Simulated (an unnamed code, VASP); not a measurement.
# Si32TeO63 (Te_O): VASP beside the unnamed code

Aim: how closely do two programs agree when they are given the same cell, functional and k mesh? Of the first pair: The structure shown is the start of the unnamed-code relaxation below; VASP solves that cell, so the two are compared at the walk's first step.

Program: the unnamed code. Level of theory: plane waves, with VASP 6.6.1 beside it; r2SCAN. Results are calculated unless marked as measured.

## Step 1: The structure

The cell holds 96 atoms: 32 Si, 63 O and 1 Te. Cell: a = 9.926 Å, b = 9.926 Å, c = 11.836 Å, α = 53.4°, β = 53.4°, γ = 73.2°. It derives from SiO2 (SiO2 (P4_2/mnm)). Nearest the centre at fractional (0.528, 0.722, 0.375): Te96 at 0.05 Å, Si26 at 1.76 Å, Si12 at 1.76 Å, Si29 at 1.78 Å, O86 at 2.32 Å, O84 at 2.50 Å, O50 at 2.51 Å, O65 at 2.51 Å. The cell carries charge +1.

## Step 2: unnamed code: relaxation, r2SCAN

The unnamed code runs on its PAW soft_1 files.

The two programs are compared at the cell with which this relaxation starts, whose forces are those of its first step.

Input file input.yaml:

```yaml
crystal:
  lattice:
    - [0.0, 4.18479536, 2.66840475]
    - [4.18479536, 0.0, 2.66840475]
    - [4.18479536, 4.18479536, 0.0]
  atoms:
    - { symbol: Si, position: [0.0, 0.0, 0.0] }
    - { symbol: Si, position: [0.5, 0.5, 0.5] }
    - { symbol: Si, position: [0.25, 0.25, 0.25] }
    - { symbol: Si, position: [0.75, 0.75, 0.75] }
    - { symbol: O, position: [0.0, 0.0, 0.30610335] }
    - { symbol: O, position: [0.5, 0.5, 0.80610335] }
    - { symbol: O, position: [0.0, 0.0, 0.69389665] }
    - { symbol: O, position: [0.5, 0.5, 0.19389665] }
    - { symbol: O, position: [0.05610335, 0.44389665, 0.75] }
    - { symbol: O, position: [0.55610335, 0.94389665, 0.25] }
    - { symbol: O, position: [0.44389665, 0.05610335, 0.75] }
    - { symbol: O, position: [0.94389665, 0.55610335, 0.25] }
  supercell: [2, 2, 2]
  defects: [{ substitution: { at: 80, symbol: Te } }]
total_charge: 1
basis:
  ecutwfc: 500
  xc_grid: 2
hamiltonian:
  xc: r2scan
  pseudopotentials: { kind: paw, paw: { folder: soft_1 } }
kpoints:
  mp_grid: { grid: [1, 1, 1], shift: [0.25, 0.25, 0.25] }
magnetization:
  spin_polarized: true
  initial_magnetization: 1
  spin_locking: { lock_magnetization: hard }
scf:
  occupations: { method: fixed }
  max_iter: 60
output:
  forces: true
  charged_corrections: { epsilon: [3.41, 3.41, 3.58], static_epsilon: [11.6, 11.6, 9.01] }
relax:
  f_tol: 0.02
  max_steps: 80
  random_displacement: { amplitude: 0.05, seed: 3461 }
checkpoint:
  write: "../qp1_M1.relax.run"
  compress: false
  write_wavefunctions: true
  write_every: 100000
```

Run with:

```sh
dft run input.yaml --threads 8 --pin off --max-ram 22609MiB --backend cpu --events-out ev --progress --plain --runs-dir out
```

Numbers of over 12 decimals in the logs are rounded to 6 here.

Log:

```text
Warning: This run holds its total moment fixed (magnetization.spin_locking.lock_magnetization: hard) and mixes its density by anderson or broyden (scf.mixing.algorithm, typed or taken by auto). Slabs with a fixed moment have converged under broyden above another state at the same moment, at the default mixing steps and at smaller ones, and under scf.lower_state_search: standard, light or off a state that such a mixer [...]
Engine: dft, aarch64-unknown-linux-gnu
Pseudopotentials: kind: paw
Pseudopotential: Si, paw, valence charge 4, recommended cutoff 500 eV (meta_gga), soft_1/Si.paw
Pseudopotential: O, paw, valence charge 6, recommended cutoff 500 eV (meta_gga), soft_1/O.paw
Pseudopotential: Te, paw, valence charge 16, recommended cutoff 500 eV (meta_gga), soft_1/Te.paw
Functional definition: r2SCAN
  parameter k0 = 0.174
  parameter k1 = 0.065
  parameter a1 = 4.9479
  exchange = r2scan_x(k0 = k0, k1 = k1, a1 = a1)
  correlation = r2scan_c
Crystal: 96 atoms, lattice volume = 747.688 Å³
Basis set: ecut = 500 eV, 18959 PW (Γ), exchange–correlation on 150×150×180 points (8 copies of the dense FFT grid, shifted against one another)
Bands: 357, of which v1, the nominal top of the filled ones, is band 261 counted from 1 (260 counted from 0)
Symmetry: 1 space group operations
k-points: 1
Non-local potential: Si, projectors of the file, l = 0: 2, l = 1: 2, l = 2: 1
Non-local potential: O, projectors of the file, l = 0: 2, l = 1: 2, l = 2: 1
Non-local potential: Te, projectors of the file, l = 0: 2, l = 1: 2, l = 2: 2, l = 3: 1
PAW form: soft (Blöchl's): semilocal exchange-correlation on the pseudo side does not see the compensation charge
PAW frozen core: Si, regenerated for the run's functional (the file was generated under x = pbe(κ = 0.804, μ = 0.219515), c = pbe(β = 0.066725))
PAW frozen core: O, regenerated for the run's functional (the file was generated under x = pbe(κ = 0.804, μ = 0.219515), c = pbe(β = 0.066725))
PAW frozen core: Te, regenerated for the run's functional (the file was generated under x = pbe(κ = 0.804, μ = 0.219515), c = pbe(β = 0.066725))
PAW one-centre angular grid: Si, 302 points (default); XC on 160 Gauss nodes
PAW one-centre angular grid: O, 302 points (default); XC on 160 Gauss nodes
PAW one-centre angular grid: Te, 590 points (default); XC on 160 Gauss nodes
Initial density: superposition of atomic densities (chi_scale 0.1, normalization cell, long waves kept (reshape's long-wave potential 0.72 eV rms))
Starting moments: Σ|m| = 1 μB on 96 of 96 sites
Initial wavefunctions: pseudopotential atomic-orbital guess
Functional: x = r2scan, c = r2scan; τ floored in thin density (d = 2e-4 eV/Å³)
SCF iter   1: F=—  HF=-63376.101383 eV  |F-HF|=—  |Δ(HF+E_count)|=         —  Δρ=7.36e-2 (↑7.36e-2 ↓7.21e-2)  dr2=1.52e2  dr2_τ=4.30e0  dr2_m=3.26e-2  M=1.000 μB ∫|m|=1.012 μB  β_m=1.20  ethr=3.10e-3  ⟨swp⟩=8.0  Hψ=2730  notcnv=0  defer=188
preconditioner: auto → Resta (q_TF=auto, 2.569 Å⁻¹)  ε∞=3.2  [insulator: Δε(μ)=0.396 eV  Ē_g=20.664 eV  n_scr=200 (ndim 8)  ℏωp=30.7 eV  f_vac=0.000  ε∞_Penn≈3.2]
spin=Collinear: Resta preconditioning applied to the charge; magnetization (m = ρ↑ − ρ↓) channel mixes plain (no charge-response kernel on spin).
SCF iter   2: F=—  HF=-63355.311855 eV  |F-HF|=—  |Δ(HF+E_count)|=    2.08e1  Δρ=4.11e-2 (↑4.11e-2 ↓4.09e-2)  dr2=5.23e1  dr2_τ=4.08e-1  dr2_m=1.51e-3  M=1.000 μB ∫|m|=1.170 μB  β_m=1.20  ethr=3.10e-3  ⟨swp⟩=4.0  Hψ=1281  notcnv=0  defer=188  κ⁻¹=1.0e0(r=1)
SCF iter   3: F=—  HF=-63350.521171 eV  |F-HF|=—  |Δ(HF+E_count)|=    4.79e0  Δρ=1.94e-2 (↑1.86e-2 ↓1.94e-2)  dr2=5.10e0  dr2_τ=9.57e-2  dr2_m=9.36e-2  M=1.000 μB ∫|m|=1.279 μB  β_m=1.20  ethr=3.10e-3  ⟨swp⟩=4.5  Hψ=1825  notcnv=0  defer=188  κ⁻¹=8.5e-2(r=2)
SCF iter   4: F=—  HF=-63351.131563 eV  |F-HF|=—  |Δ(HF+E_count)|=   6.10e-1  Δρ=1.28e-2 (↑1.28e-2 ↓1.27e-2)  dr2=1.75e0  dr2_τ=4.96e-2  dr2_m=7.64e-3  M=1.000 μB ∫|m|=1.217 μB  β_m=1.20  ethr=9.78e-4  ⟨swp⟩=3.5  Hψ=1026  notcnv=0  defer=189  κ⁻¹=1.0e-2(r=3)
SCF iter   5: F=—  HF=-63351.389331 eV  |F-HF|=—  |Δ(HF+E_count)|=   2.58e-1  Δρ=4.72e-3 (↑4.72e-3 ↓4.62e-3)  dr2=2.83e-1  dr2_τ=6.87e-3  dr2_m=7.16e-3  M=1.000 μB ∫|m|=1.182 μB  β_m=1.20  ethr=3.36e-4  ⟨swp⟩=3.0  Hψ=1056  notcnv=0  defer=189  κ⁻¹=3.4e-3(r=4)
SCF iter   6: F=—  HF=-63351.468032 eV  |F-HF|=—  |Δ(HF+E_count)|=   7.87e-2  Δρ=1.19e-3 (↑1.04e-3 ↓1.19e-3)  dr2=2.44e-2  dr2_τ=5.42e-4  dr2_m=6.09e-4  M=1.000 μB ∫|m|=1.168 μB  β_m=1.20  ethr=5.44e-5  ⟨swp⟩=3.5  Hψ=994  notcnv=0  defer=189  κ⁻¹=5.5e-4(r=5)
[...]
--- Relaxed structure (10 steps of the walk, 10 accepted, 0 SCFs on fresh bases) ---
  F+E_penalty+E_count = -63373.20889520 eV   max|allowed force component| = 1.368e-2 eV/Å
  atoms:
    - { symbol: Si, position: [0.00287573, 0.00565115, -0.00360361] }
    - { symbol: Si, position: [0.245659, 0.262425, 0.245706] }
    - { symbol: Si, position: [0.123900, 0.125673, 0.124746] }
    - { symbol: Si, position: [0.373984, 0.372254, 0.374717] }
    - { symbol: O, position: [0.00185752, -0.000819932, 0.153397] }
    - { symbol: O, position: [0.248373, 0.251599, 0.401490] }
    - { symbol: O, position: [-0.00301736, 0.00147758, 0.348533] }
    - { symbol: O, position: [0.248058, 0.252568, 0.097418] }
    - { symbol: O, position: [0.022921, 0.226571, 0.375492] }
    - { symbol: O, position: [0.279364, 0.476360, 0.122780] }
    - { symbol: O, position: [0.204558, 0.044980, 0.374087] }
    - { symbol: O, position: [0.469042, 0.283830, 0.122590] }
    - { symbol: Si, position: [-0.012879, 0.00386709, 0.504325] }
    - { symbol: Si, position: [0.243843, 0.246584, 0.755444] }
    - { symbol: Si, position: [0.124257, 0.125176, 0.625447] }
    - { symbol: Si, position: [0.376139, 0.373175, 0.876626] }
    - { symbol: O, position: [-0.00215206, 0.00106798, 0.652128] }
    - { symbol: O, position: [0.250395, 0.247788, 0.904811] }
    - { symbol: O, position: [0.00136929, -0.000105511, 0.845188] }
    - { symbol: O, position: [0.249642, 0.248010, 0.596888] }
    - { symbol: O, position: [0.026865, 0.222609, 0.875680] }
    - { symbol: O, position: [0.275388, 0.460518, 0.630668] }
    - { symbol: O, position: [0.221855, 0.027659, 0.875167] }
    - { symbol: O, position: [0.469387, 0.258898, 0.634528] }
    - { symbol: Si, position: [0.00149686, 0.499309, -8.79448749873668e-5] }
    - { symbol: Si, position: [0.249613, 0.749592, 0.249054] }
    - { symbol: Si, position: [0.132139, 0.622426, 0.122739] }
    - { symbol: Si, position: [0.337494, 0.912145, 0.364377] }
    - { symbol: O, position: [0.00568775, 0.499335, 0.150233] }
    - { symbol: O, position: [0.234197, 0.758156, 0.405659] }
    - { symbol: O, position: [0.00339376, 0.500398, 0.345374] }
    - { symbol: O, position: [0.254500, 0.749015, 0.095745] }
    - { symbol: O, position: [0.030451, 0.720752, 0.374388] }
    - { symbol: O, position: [0.278045, 0.971508, 0.125632] }
    - { symbol: O, position: [0.224480, 0.527848, 0.375714] }
    - { symbol: O, position: [0.472963, 0.776482, 0.131052] }
    - { symbol: Si, position: [0.00261499, 0.498942, 0.499438] }
    - { symbol: Si, position: [0.246890, 0.751189, 0.751390] }
    - { symbol: Si, position: [0.117868, 0.625938, 0.628902] }
    - { symbol: Si, position: [0.376380, 0.873149, 0.874811] }
[...]
- { symbol: Si, position: [0.499880, -0.000109125, -0.00128824] }
    - { symbol: Si, position: [0.750227, 0.247942, 0.251188] }
    - { symbol: Si, position: [0.623641, 0.131558, 0.123273] }
    - { symbol: Si, position: [0.878040, 0.371459, 0.375244] }
[...]
- { symbol: Si, position: [0.498399, 0.00259679, 0.499869] }
    - { symbol: Si, position: [0.750609, 0.246917, 0.751453] }
    - { symbol: Si, position: [0.627136, 0.117326, 0.627780] }
    - { symbol: Si, position: [0.874270, 0.375254, 0.875496] }
[...]
- { symbol: Si, position: [0.502300, 0.501152, -0.00161272] }
    - { symbol: Si, position: [0.787360, 0.744264, 0.223835] }
    - { symbol: Si, position: [0.627972, 0.621593, 0.122392] }
    - { symbol: Si, position: [0.876606, 0.873329, 0.376334] }
[...]
- { symbol: Te, position: [0.515832, 0.732985, 0.406041] }
[...]
- { symbol: Si, position: [0.505298, 0.461943, 0.505007] }
    - { symbol: Si, position: [0.748396, 0.747225, 0.752333] }
    - { symbol: Si, position: [0.633674, 0.615951, 0.629709] }
    - { symbol: Si, position: [0.877071, 0.875464, 0.871857] }
    - { symbol: O, position: [0.509716, 0.484262, 0.661754] }
    - { symbol: O, position: [0.749553, 0.749446, 0.903060] }
    - { symbol: O, position: [0.500420, 0.500652, 0.848882] }
    - { symbol: O, position: [0.748960, 0.749139, 0.600326] }
    - { symbol: O, position: [0.528884, 0.720710, 0.876263] }
    - { symbol: O, position: [0.773181, 0.970125, 0.629010] }
    - { symbol: O, position: [0.722444, 0.527109, 0.875853] }
    - { symbol: O, position: [0.965661, 0.780474, 0.625980] }
```

It took 4.5 min on 8 threads of Arm Neoverse V2, shared host; peak memory 4.4 GiB.

## Step 3: VASP: single point, r2SCAN, start cell, pair 1

The same cell, functional and mesh now go to VASP, with its own data sets.

Lines of VASP's logs that name or quote its potential files are left out.

Input file INCAR:

```
SYSTEM = Si32TeO63
PREC = Accurate
ENCUT = 580
EDIFF = 1E-06
NELM = 200
ISMEAR = 0
SIGMA = 0.01
LREAL = Auto
ALGO = Normal
METAGGA = R2SCAN
LASPH = .TRUE.
NELECT = 511
NBANDS = 328
ISPIN = 2
MAGMOM = -0 -0 -0 0 -0 -0 -0 0 -0 0 0 0 -0 -0 -0 -0 -0 -0 -0 0 -0 -0 0 -0 -0 -0 -0 0 -0 -0 -0 0 0 0 -0 -0 -0 0 -0 0 0 -0 -0 0 -0 -0 -0 -0 -0 0.02 0 0 0 -0 -0 0 0 0 -0 0.02 0 -0 -0 0.06 0.03 -0 0.01 -0 0 -0 -0 -0 0 0 0 0 0.01 0 -0 -0 0 0.05 0.02 0.02 -0 0 0 0.05 0 0 -0 0 0 0 0 0.23
LORBIT = 11
LWAVE = .FALSE.
LCHARG = .FALSE.
ISIF = 2
ISYM = 0
NUPDOWN = 1
GGA_COMPAT = .FALSE.
LMIXTAU = .TRUE.
NCORE = 2
```

Input file POSCAR:

```
Si32TeO63
1.0
    0.0000000000      8.3695907132      5.3368094992
    8.3695907132      0.0000000000      5.3368094992
    8.3695907132      8.3695907132      0.0000000000
Si O Te
32 63 1
Direct
    0.9985863337      0.0052459186      0.9961418434
    0.2541004436      0.2493662814      0.2513967958
[... 1 atom line left out ...]
    0.3789674046      0.3739781522      0.3766669169
[... 1 atom line left out ...]
    0.2549254263      0.2543938591      0.7456838373
[... 1 atom line left out ...]
    0.3792177528      0.3710839023      0.8737151993
[... 1 atom line left out ...]
    0.2532471342      0.7469772510      0.2527173920
[... 1 atom line left out ...]
    0.3784674219      0.8701761733      0.3751451759
[... 1 atom line left out ...]
    0.2492210821      0.7559766865      0.7464302329
    0.1292588692      0.6275275592      0.6243874220
[... 1 atom line left out ...]
    0.5059850618      0.9986681397      0.9974317890
[... 1 atom line left out ...]
    0.6194878575      0.1230179413      0.1269273752
    0.8754089951      0.3737180350      0.3795565534
    0.5035895938      0.0024325905      0.5001727511
[... 4 atom lines left out ...]
    0.7497554242      0.7449228103      0.2551606211
    0.6220623440      0.6292120365      0.1221869525
    0.8732480712      0.8688221678      0.3793694532
    0.4952835338      0.4978045651      0.5008980341
[... 1 atom line left out ...]
    0.6281915443      0.6224071516      0.6277677206
    0.8752568591      0.8777648670      0.8772859477
[... 6 atom lines left out ...]
    0.2258564767      0.0314955986      0.3687159667
[... 6 atom lines left out ...]
    0.2784014662      0.4657592539      0.6274468912
[... 1 atom line left out ...]
    0.4683974580      0.2808949798      0.6226113276
[... 1 atom line left out ...]
    0.2502872470      0.7535087478      0.4046637761
[... 3 atom lines left out ...]
    0.2778647845      0.9700026916      0.1220479609
    0.2200931489      0.5338198399      0.3734940611
    0.4747836277      0.7825115786      0.1238752759
[... 3 atom lines left out ...]
    0.2470923236      0.7545962322      0.5943185937
[... 1 atom line left out ...]
    0.2815525934      0.9739372271      0.6255936770
    0.2177657208      0.5264986193      0.8747973821
    0.4735331943      0.7838437087      0.6197764207
    0.4977966794      0.9956968583      0.1534526094
[... 1 atom line left out ...]
    0.5021951704      0.0040863449      0.3408194096
[... 2 atom lines left out ...]
    0.7748611353      0.4701482661      0.1239885526
    0.7262019331      0.0256109245      0.3716497199
[... 4 atom lines left out ...]
    0.7531909455      0.2534516938      0.5966031349
[... 1 atom line left out ...]
    0.7808728630      0.4724340052      0.6195706475
    0.7162682492      0.0292455265      0.8758502254
[... 2 atom lines left out ...]
    0.7495836228      0.7460515505      0.4085284441
    0.4999529752      0.4971821110      0.3446050494
    0.7439229500      0.7509752661      0.0991537597
    0.7721080594      0.9734269838      0.1270934975
    0.7279813146      0.5298477312      0.3720318539
    0.9668728987      0.7801577947      0.1247074800
    0.4973978981      0.5031446546      0.6558672173
[... 1 atom line left out ...]
    0.4983762441      0.4971651933      0.8455120516
[... 5 atom lines left out ...]
    0.5304139476      0.7275934820      0.3724506319
```

Input file KPOINTS:

```
Points of the shifted mesh
1
Reciprocal
 0.2500000000  0.2500000000  0.2500000000 1
```

PAW data sets: Si, O and Te (PBE family, release 64).

Run with:

```sh
mpirun -np 8 vasp_std
```

Log:

```text
[banner, memory and clock lines left out]
running    8 mpi-ranks, on    1 nodes
[...]
|                                                                             |
|               ----> ADVICE to this user running VASP <----                  |
|                                                                             |
|     You enforced a specific xc type in the INCAR file but a different       |
|     [... a line on the potential file left out ...]
|     I HOPE YOU KNOW WHAT YOU ARE DOING!                                     |
|                                                                             |

 LDA part: xc-table for (None), standard interpolation
 POSCAR, INCAR and KPOINTS ok, starting setup
[...]
entering main loop
       N       E                     dE             d eps       ncg     rms          rms(c)
DAV:   1     0.283024978021E+04    0.28302E+04   -0.31280E+05  1312   0.172E+03
DAV:   2    -0.952452526049E+03   -0.37827E+04   -0.36831E+04  1552   0.370E+02
DAV:   3    -0.115140606748E+04   -0.19895E+03   -0.19758E+03  1600   0.850E+01
DAV:   4    -0.115391031313E+04   -0.25042E+01   -0.24943E+01  1552   0.104E+01
DAV:   5    -0.115394945742E+04   -0.39144E-01   -0.39083E-01  1528   0.118E+00BRMIX: very serious problems
 the old and the new charge density differ
 old charge density:   512.00000 new  511.00000
    0.752E+01
DAV:   6    -0.100178074511E+04    0.15217E+03   -0.18414E+02  1496   0.226E+01    0.430E+01
DAV:   7    -0.927296528370E+03    0.74484E+02   -0.27409E+01  1496   0.128E+01    0.153E+01
DAV:   8    -0.971750567962E+03   -0.44454E+02   -0.23501E+01  1448   0.967E+00    0.913E+00
DAV:   9    -0.925469292497E+03    0.46281E+02   -0.10691E+01  1392   0.731E+00    0.234E+00
[...]
DAV:  19    -0.930884632265E+03    0.66464E-05   -0.24396E-06  1032   0.493E-03    0.400E-03
DAV:  20    -0.930884641880E+03   -0.96147E-05   -0.53218E-06  1296   0.713E-03    0.152E-03
DAV:  21    -0.930884642142E+03   -0.26196E-06   -0.11338E-07   776   0.109E-03
   1 F= -.93088464E+03 E0= -.93088464E+03  d E =-.185257E-26  mag=     1.0000
```

Hardware: 8 MPI ranks of Intel Xeon 6975P-C (Granite Rapids), shared host.

Parts of OUTCAR (step 3):

```text
  Total       68.5859543     68.6261493     80.0070647    -56.9096773      7.4855427     -4.5599827
  in kB      146.9689631    147.0550948    171.4426147   -121.9485294     16.0403461     -9.7713292
  external PRESSURE =     155.1555575 kB  Pullay stress =       0.0000000 kB

 POSITION                                       TOTAL-FORCE (eV/Angst)
 -----------------------------------------------------------------------------------
      8.38121     16.69506      5.35726         0.293227      1.321725     -0.721600
      4.19118      4.23081      2.68691         0.762698     -1.779296     -1.043200
      2.11269      2.13572      1.31964        -0.187833     -0.553237      0.416084
      6.28259      6.32435      4.01833        -1.625317     -2.023759     -0.618092
     12.53642     12.55028     10.62714         0.614282      0.207781      1.672022
      8.37024      8.37469      2.71814         0.325952      0.547112     -3.694187
      6.31932      6.27264      1.36075        -1.117640     -0.165877      0.077683
     10.41846     10.48654      4.00422         2.212022     -0.784352     -1.610289
      4.17091      8.40289      7.97060         0.070402     -0.766784      0.434732
      8.36704      4.23472      5.33801         0.608346     -2.920527      0.292012
      6.30229      2.08917      3.95948        -1.042807      0.175535      1.414961
[...]
7.54836      9.20666      6.71279        -1.682190      1.423109     -1.342123
      7.57335      9.13608      9.32357        -0.209307      0.406715     -0.329195
[...]
-----------------------------------------------------------------------------------
    total drift:                                0.018619     -0.021969     -0.002289

  FREE ENERGIE OF THE ION-ELECTRON SYSTEM (eV)
  ---------------------------------------------------
  free  energy   TOTEN  =      -930.8846421417 eV

  energy  without entropy=     -930.8846421417  energy(sigma->0) =     -930.88464214

 magnetization (x)
# of ion       s       p       d       tot
------------------------------------------
    1       -0.000  -0.000   0.000  -0.000
    2       -0.000  -0.000   0.000  -0.000
    3       -0.000  -0.000   0.000  -0.000
    4        0.001   0.001   0.000   0.002
    5       -0.000  -0.000   0.000  -0.000
    6       -0.000  -0.000   0.000  -0.000
    7        0.000   0.000   0.000   0.000
    8        0.001   0.002   0.000   0.002
    9       -0.000  -0.000   0.000  -0.000
   10       -0.000  -0.000   0.000  -0.000
   11       -0.000  -0.000   0.000  -0.000
   12       -0.004  -0.008   0.000  -0.012
   13       -0.000  -0.000   0.000  -0.000
[...]
--------------------------------------------------
tot          0.028   0.808  -0.002   0.833

[... 3 further parts left out ...]
[key lines of the parts left out:]
E-fermi :   8.2800
```

The cell is charged against a uniform background.

The run ends at a pressure of 15.52 GPa, with forces up to 38 eV/Å.

(Part 1 of 2 ends here.)

[Lines on the potential files, build, host, timing and source positions are cut from VASP's logs without a mark.]

[Logs are printed without paths, hosts, clocks, repeated set-up lines and the standing remarks that a program may print on its own settings, such as how far it seeks lower states.]

[Hosts, paths, dates, database ids (printed as entryN), source tags and the programs' standing remarks are cut or masked in the printed files.]

[VASP runs that did not converge can be left out without a line of their own.]
